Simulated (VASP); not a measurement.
Here is the system:

```xyz
5
Lattice="3.9694 0.0000 0.0000 0.0000 2.8558 2.8689 0.0000 -2.8558 2.8689" Properties=species:S:1:pos:R:3 pbc="T T T"
K      1.9847     0.0000     2.9394
Nb     0.0000     0.0000     5.7253
O      0.0000     1.4473     1.6184
O      0.0000    -1.4473     1.6184
O      1.9847     0.0000     0.1939
```

Calculation: r2SCAN meta-GGA, VASP's PBE PAW potentials (set 64) (plane waves; VASP). Numerical set-up: 520 eV cut-off, 6×6×6 Γ-centred mesh, tetrahedra with Blöchl corrections, potentials K_sv Nb_sv O.

Question: Give the energies of bands 12 to 23 at the high-symmetry points, in eV from the valence-band maximum.

Answer: 
| band | Γ | Y | C0 | Z | A0 | T | S | R |
|---|---|---|---|---|---|---|---|---|
| 12 | -2.26 | -5.22 | -5.22 | -5.14 | -5.29 | -5.29 | -5.08 | -5.29 |
| 13 | -2.24 | -4.82 | -4.82 | -2.65 | -5.19 | -5.19 | -2.81 | -4.84 |
| 14 | -2.21 | -4.38 | -4.38 | -2.62 | -4.43 | -4.43 | -2.73 | -4.42 |
| 15 | -1.60 | -2.97 | -2.97 | -2.14 | -3.92 | -3.92 | -2.05 | -2.96 |
| 16 | -1.40 | -2.79 | -2.79 | -2.11 | -3.81 | -3.81 | -1.97 | -2.80 |
| 17 | -1.21 | -1.44 | -1.44 | -1.96 | -3.80 | -3.80 | -1.96 | -1.50 |
| 18 | -1.20 | -1.37 | -1.37 | -1.55 | -0.16 | -0.16 | -1.55 | -1.45 |
| 19 | -1.03 | -1.31 | -1.31 | -1.55 | -0.03 | -0.03 | -1.25 | -1.43 |
| 20 | -0.90 | -0.19 | -0.19 | -1.23 | 0.00 | 0.00 | -0.97 | -0.04 |
| 21 | 2.46 | 4.72 | 4.72 | 2.99 | 5.65 | 5.65 | 2.74 | 4.80 |
| 22 | 2.84 | 4.83 | 4.83 | 4.65 | 5.74 | 5.74 | 4.74 | 4.81 |
| 23 | 2.91 | 5.64 | 5.64 | 4.94 | 5.93 | 5.93 | 4.79 | 5.73 |

The gap is indirect, 2.46 eV, from the valence maximum at T to the conduction minimum at Γ.

The structure comes from a computed database's KNbO3 entry (Amm2); how it stands against other phases isn't given here. It was relaxed first.
